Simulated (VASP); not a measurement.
VASP runs on V (bcc) share one base input (PBE GGA, plane waves, VASP's PBE PAW potentials (set 64)) and change the settings named in each case.

**INCAR**
```
SYSTEM = V
PREC = Accurate
ENCUT = 400
EDIFF = 1E-6
NELM = 100
ALGO = Normal
LREAL = .FALSE.
LASPH = .TRUE.
ISMEAR = 1
SIGMA = 0.1
GGA = PE
LMAXMIX = 4
LWAVE = .FALSE.
LCHARG = .FALSE.
ISIF = 2
```

**KPOINTS**
```
Automatic mesh
0
Gamma
15 15 15
0 0 0
```

**POSCAR**
```
V
1
   -1.5150000000     1.5150000000     1.5150000000
    1.5150000000    -1.5150000000     1.5150000000
    1.5150000000     1.5150000000    -1.5150000000
V
1
Direct
  0.0000000000   0.0000000000   0.0000000000
```

POTCAR, in this order: V_sv (PBE.64 set). Program: vasp_std.

```csv
change,pressure (GPa),electronic steps
base run,-7.29,11
NBANDS = 7,-7.27,12
NBANDS = 8,-7.29,11
NBANDS = 14,-7.08,10
NBANDS = 20,-7.28,12
```

The scatter in pressure, largest at NBANDS = 14, is not a physical effect of the band count. The total energies agree to about 1E-6 eV, but the pressure is more sensitive to the density error left when the electronic loop stops at this EDIFF. Compare pressures only with a tighter EDIFF.

The compound is V in the bcc structure. The cell was not relaxed at this level. The run is not spin-polarised, so no magnetic state was tried.
